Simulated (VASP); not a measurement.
# ZrNbTeSBr2 in VASP: single point with r2SCAN+D4

Aim: the single point of ZrNbTeSBr2 with r2SCAN+D4.

All numbers are computed with VASP 6.6.1; they aren't measurements. Logs are shortened: lines on timing, memory, paths and dates and some standing lists are left out, and cuts for length are marked.

### Step 1. The cell of the first run

The cell holds a slab with vacuum, 6 atoms: a = 3.542 Å, b = 3.542 Å, c = 51.215 Å, α = 90.00°, β = 90.00°, γ = 120.00°.

### Step 2. Single point, r2SCAN+D4, collinear spin

Contents of POSCAR:

```
ZrNbTeSBr2
1.0
    3.5419140180      0.0000000000      0.0000000000
   -1.7709570090      3.0673875176      0.0000000000
    0.0000000000      0.0000000000     51.2154901368
Te Nb S Br Zr
1 1 1 2 1
Direct
    0.6666666667      0.3333333333      0.4002191256
    0.0000000000      0.0000000000      0.4379184427
    0.3333333333      0.6666666667      0.4652009137
    0.0000000000      0.0000000000      0.5271804103
    0.0000000000      0.0000000000      0.5984479318
    0.3333333333      0.6666666667      0.5626738891
```

Contents of INCAR.step1:

```
PREC = Accurate ; ENCUT = 520
ISMEAR = -1 ; SIGMA = 0.05
LREAL = False ; LASPH = True
NELM = 150 ; ISPIN = 2
MAGMOM = 0 1 0 0 0 0 ; LMAXMIX = 4
LDIPOL = True ; IDIPOL = 3
DIPOL = 0.5 0.5 0.499 ; NBANDS = 38
GGA = PE ; ALGO = Normal
EDIFF = 1E-4 ; LWAVE = True
LCHARG = False ; KPAR = 4
```

Contents of INCAR.step2:

```
PREC = Accurate ; ENCUT = 520
EDIFF = 1E-6 ; ISMEAR = -1
SIGMA = 0.05 ; LREAL = False
LASPH = True ; NELM = 150
ALGO = Normal ; ISIF = 2
LWAVE = False ; LCHARG = True
ISPIN = 2 ; MAGMOM = 0 1 0 0 0 0
LORBIT = 11 ; LMAXMIX = 4
LDIPOL = True ; IDIPOL = 3
DIPOL = 0.5 0.5 0.499 ; METAGGA = R2SCAN
LMIXTAU = True ; IVDW = 13
VDW_S6 = 1.0 ; VDW_S8 = 0.6018749
VDW_A1 = 0.51559235 ; VDW_A2 = 5.77342911
LVHAR = True ; LVACPOTAV = True
NBANDS = 38 ; ISTART = 1
KPAR = 4
```

Contents of KPOINTS:

```
Automatic mesh
0
Gamma
  12 12 1
```

Potentials or basis: VASP PAW PBE potentials, release 64 (Te, Nb_sv, S, Br, Zr_sv).

On the command line:

```
$ cat potpaw_PBE.64/Te/POTCAR potpaw_PBE.64/Nb_sv/POTCAR potpaw_PBE.64/S/POTCAR potpaw_PBE.64/Br/POTCAR potpaw_PBE.64/Zr_sv/POTCAR > POTCAR
$ cp INCAR.step1 INCAR
$ mpirun -np 4 vasp_std > vasp.out
$ cp INCAR.step2 INCAR
$ mpirun -np 4 vasp_std > vasp.out
```

OUTCAR:

```text
PREC = Accurate
   ENCUT = 520
   EDIFF = 1E-6
   ISMEAR = -1
   LREAL = False
   LASPH = True
   NELM = 150
   ISIF = 2
   ISPIN = 2
   LORBIT = 11
   METAGGA = R2SCAN
   IVDW = 13
   ISTART = 1

 ion  position               nearest neighbor table
   1  0.667  0.333  0.400-   2 2.81   2 2.81   2 2.81
   2  0.000  0.000  0.438-   3 2.48   3 2.48   3 2.48   1 2.81   1 2.81   1 2.81
   3  0.333  0.667  0.465-   2 2.48   2 2.48   2 2.48
   4  0.000  0.000  0.527-   6 2.74   6 2.74   6 2.74
   5  0.000  0.000  0.598-   6 2.75   6 2.75   6 2.75
   6  0.333  0.667  0.563-   4 2.74   4 2.74   4 2.74   5 2.75   5 2.75   5 2.75

  LATTYP: Found a hexagonal cell.
 ALAT       =     3.5419140180
 C/A-ratio  =    14.4598343936

  Lattice vectors:

 A1 = (   3.5419140180,   0.0000000000,   0.0000000000)
 A2 = (  -1.7709570090,   3.0673875176,   0.0000000000)
 A3 = (   0.0000000000,   0.0000000000,  51.2154901368)

Analysis of symmetry for initial positions (statically):
=====================================================================
 Subroutine PRICEL returns:
 Original cell was already a primitive cell.

 Routine SETGRP: Setting up the symmetry group for a
 hexagonal supercell.

 Subroutine GETGRP returns: Found  6 space group operations
 (whereof  6 operations were pure point group operations)
 out of a pool of 24 trial point group operations.

The static configuration has the point symmetry C_3v.

Analysis of symmetry for dynamics (positions and initial velocities):
=====================================================================
 Subroutine PRICEL returns:
 Original cell was already a primitive cell.

 Routine SETGRP: Setting up the symmetry group for a
 hexagonal supercell.

 Subroutine GETGRP returns: Found  6 space group operations
 (whereof  6 operations were pure point group operations)
 out of a pool of 24 trial point group operations.

The dynamic configuration has the point symmetry C_3v.

Analysis of structural, dynamic, and magnetic symmetry:
=====================================================================
 Subroutine PRICEL returns:
 Original cell was already a primitive cell.

 Routine SETGRP: Setting up the symmetry group for a
 hexagonal supercell.

 Subroutine GETGRP returns: Found  6 space group operations
 (whereof  6 operations were pure point group operations)
[... 140 lines left out ...]
   NGX = 13   NGY = 13   NGZ =191

 number of electron      50.9999999 magnetization      -0.0000446

 dipolmoment           0.000000      0.000000     -0.027802 electrons x Angstroem

 Free energy of the ion-electron system (eV)
  ---------------------------------------------------
  ext. energy  EPLUGINS =         0.00000000
  ---------------------------------------------------
  free energy    TOTEN  =      -114.47448175 eV

  energy without entropy =     -114.44702281  energy(sigma->0) =     -114.46075228

 E-fermi :  -1.3966     XC(G=0):  -2.8778

 val. band max:       -1.4422674625   @ k =   0.1667   0.0000   0.0000
 cond. band min:      -1.3788014604   @ k =   0.2500   0.1667   0.0000
 fundamental gap:      0.0634660021
 Fermi energy:        -1.3966288618

 spin component 1

 k-point     1 :       0.0000    0.0000    0.0000
  band No.  band energies     occupation
      1     -58.9728      1.00000
      2     -52.6965      1.00000
      3     -34.3053      1.00000
      4     -34.2685      1.00000
      5     -34.2685      1.00000
      6     -30.2163      1.00000
[... 749 lines left out ...]
     36       4.5355      0.00000
     37       4.8005      0.00000
 Fermi energy:        -1.3966288618

 spin component 2

 k-point     1 :       0.0000    0.0000    0.0000
  band No.  band energies     occupation
      1     -58.9728      1.00000
      2     -52.6965      1.00000
      3     -34.3053      1.00000
      4     -34.2685      1.00000
      5     -34.2685      1.00000
      6     -30.2163      1.00000
[... 749 lines left out ...]
     36       4.5356      0.00000
     37       4.8006      0.00000
 [bands above 37 left out]

------------------------ aborting loop because EDIFF is reached ----------------------------------------

 vacuum level on the upper side and lower side of the slab       (xc-potential included)        -0.197         0.105

  DFT-D4 for vdW energy calculation

  Edisp (eV):   -0.56972

  FORCE on cell =-STRESS in cart. coord.  units (eV):
  Direction    XX          YY          ZZ          XY          YZ          ZX
  --------------------------------------------------------------------------------------
  -------------------------------------------------------------------------------------
  Total      -0.15498    -0.15498    -0.10112    -0.00000     0.00000    -0.00000
  in kB      -0.44624    -0.44624    -0.29117    -0.00000     0.00000    -0.00000
  external pressure =       -0.39 kB  Pullay stress =        0.00 kB

 VOLUME and BASIS-vectors are now :
 -----------------------------------------------------------------------------
  energy-cutoff  :      520.00
  volume of cell :      556.43
      direct lattice vectors                 reciprocal lattice vectors
     3.541914018  0.000000000  0.000000000     0.282333223  0.163005162  0.000000000
    -1.770957009  3.067387518  0.000000000     0.000000000  0.326010325  0.000000000
     0.000000000  0.000000000 51.215490137     0.000000000  0.000000000  0.019525343

 POSITION                                       TOTAL-FORCE (eV/Angst)
 -----------------------------------------------------------------------------------
      1.77096      1.02246     20.49742        -0.000000      0.000000      0.030851
      0.00000      0.00000     22.42821         0.000000     -0.000000      0.001746
     -0.00000      2.04493     23.82549        -0.000000      0.000000     -0.035632
      0.00000      0.00000     26.99980        -0.000000     -0.000000     -0.004787
      0.00000      0.00000     30.64980         0.000000     -0.000000      0.002895
     -0.00000      2.04493     28.81762         0.000000     -0.000000      0.004927
 -----------------------------------------------------------------------------------
    total drift:                               -0.000000      0.000000     -0.001006

  FREE ENERGIE OF THE ION-ELECTRON SYSTEM (eV)
  ---------------------------------------------------
  free  energy   TOTEN  =      -115.0442016684 eV

  energy  without entropy=     -115.0167427276  energy(sigma->0) =     -115.03047220

 vacuum level on the upper side and lower side of the slab         2.572         3.035

 total charge

# of ion       s       p       d       tot
------------------------------------------
    1        1.394   2.026   0.054   3.474
    2        2.154   6.019   2.350  10.523
    3        1.337   2.401   0.000   3.738
    4        1.611   3.296   0.039   4.945
    5        1.607   3.310   0.036   4.953
    6        2.120   5.973   1.605   9.698
--------------------------------------------------
tot         10.224  23.025   4.083  37.332

 magnetization (x)

# of ion       s       p       d       tot
------------------------------------------
    1       -0.000   0.000   0.000  -0.000
    2       -0.000  -0.000  -0.000  -0.000
    3       -0.000   0.000   0.000   0.000
    4       -0.000  -0.000  -0.000  -0.000
    5        0.000   0.000  -0.000   0.000
    6       -0.000  -0.000  -0.000  -0.000
--------------------------------------------------
tot         -0.000   0.000  -0.000  -0.000
```

OSZICAR.step1:

```text
N       E                     dE             d eps       ncg     rms          rms(c)
DAV:   1     0.454063914323E+03    0.45406E+03   -0.20700E+04  3456   0.101E+03
DAV:   2     0.262726446571E+02   -0.42779E+03   -0.41229E+03  4152   0.268E+02
DAV:   3    -0.329741489281E+02   -0.59247E+02   -0.58575E+02  4418   0.954E+01
[... 26 lines left out ...]
DAV:  30    -0.353402494230E+02   -0.56510E-02   -0.21462E-04  2870   0.794E-02    0.121E-01
DAV:  31    -0.353479115585E+02   -0.76621E-02   -0.45176E-04  3270   0.107E-01    0.632E-02
DAV:  32    -0.353492381641E+02   -0.13266E-02   -0.22664E-04  2902   0.745E-02    0.409E-02
DAV:  33    -0.353493433967E+02   -0.10523E-03   -0.52971E-05  2112   0.394E-02    0.394E-02
DAV:  34    -0.353494146923E+02   -0.71296E-04   -0.10837E-05  2074   0.242E-02
   1 F= -.35349415E+02 E0= -.35334908E+02  d E =-.290142E-01  mag=    -0.0130
```

Wall time 37 min (4 MPI ranks of AMD EPYC 9R45 (Zen 5), shared host); peak memory 1.6 GiB.

What came out:

```
Free energy                                           : -115.0442 eV
Largest force                                         : 0.036 eV/Å
Net moment                                            : 0.00 μB per cell
Valence electrons inside the program's atomic spheres : Te 3.47; Nb 10.52; S 3.74; Br 4.95; Zr 9.70
Dispersion energy per atom                            : -0.095 eV
Work function of the upper face                       : 3.97 eV
Work function of the lower face                       : 4.43 eV
```

Forces in eV/Å, atoms in the order of the input:
```
Te   0.000  0.000  0.031
Nb   0.000  0.000  0.002
S    0.000  0.000 -0.036
Br   0.000  0.000 -0.005
Br   0.000  0.000  0.003
Zr   0.000  0.000  0.005
```

Caveat: the PAW data sets were made with another functional, which shifts forces and pressure a little; spin-orbit coupling is left out, which moves the levels of the heavy elements.
